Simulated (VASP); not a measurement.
Method: PBEsol GGA, VASP's PBE PAW potentials (set 64) (plane waves; VASP 6.6.1).

The input files of a VASP run:

### POSCAR
```
Ir
1
    0.0000000000     1.9093555577     1.9093555577
    1.9093555577     0.0000000000     1.9093555577
    1.9093555577     1.9093555577     0.0000000000
Ir
1
Direct
  0.0000000000   0.0000000000   0.0000000000
```

**INCAR**
```
! general
SYSTEM  = Ir
PREC    = Accurate
ENCUT   = 500
LREAL   = F   ! projection in real space or not
LASPH   = T   ! aspherical one-centre terms

! electronic loop
EDIFF   = 1E-6
NELM    = 100   ! most electronic steps
ALGO    = Normal   ! blocked Davidson
LMAXMIX = 6   ! l cut-off of mixed one-centre charges

! smearing
ISMEAR  = 1   ! Methfessel-Paxton
SIGMA   = 0.1   ! width (eV)

! functional
GGA     = PS   ! PBEsol

! ions
IBRION  = 2   ! conjugate gradients
NSW     = 40
ISIF    = 3
EDIFFG  = -0.02   ! ionic stop
PSTRESS = 50

! output
LWAVE   = F
LCHARG  = F
```

### KPOINTS
```
Automatic mesh
0
gamma
  16 16 16
```

POTCAR, in this order: Ir (PBE.64 set). Program: vasp_std.

Unless said otherwise, spin-orbit coupling is left out, though it shifts the bands of the heavy elements here.

Problem. Predict the energy per atom (σ→0) and band gap (on the k-mesh).

Solution. 
The energy per atom (σ→0) is -9.807 eV/atom. The band gap (on the k-mesh) comes out as none (metal, semimetal or under 0.01 eV). The pressure of 4.88 GPa is the 5 GPa set by PSTRESS, to within what the relaxation's stopping criterion leaves.

File OSZICAR (with PSTRESS set, F and E0 in the last line include the pressure-volume term, so they are enthalpies and lie above the energy given here):
```
...
DAV:   5    -0.104283833850E+02   -0.27797E-04   -0.27798E-04  3392   0.987E-02    0.165E+01
DAV:   6    -0.991138638161E+01    0.51700E+00   -0.10669E+00  2736   0.144E+01    0.666E+00
DAV:   7    -0.981418067853E+01    0.97206E-01   -0.33071E-01  3064   0.738E+00    0.156E+00
DAV:   8    -0.980896783933E+01    0.52128E-02   -0.16533E-03  2488   0.634E-01    0.809E-01
DAV:   9    -0.980678732261E+01    0.21805E-02   -0.15203E-03  2952   0.676E-01    0.242E-02
DAV:  10    -0.980678884635E+01   -0.15237E-05   -0.55812E-06  3136   0.294E-02    0.715E-03
DAV:  11    -0.980678980547E+01   -0.95912E-06   -0.49822E-07  2256   0.583E-03
   1 F= -.93723298E+01 E0= -.93722351E+01  d E =-.937233E+01
```

The compound is Ir in the fcc structure. It was relaxed first under an external pressure of 5 GPa.
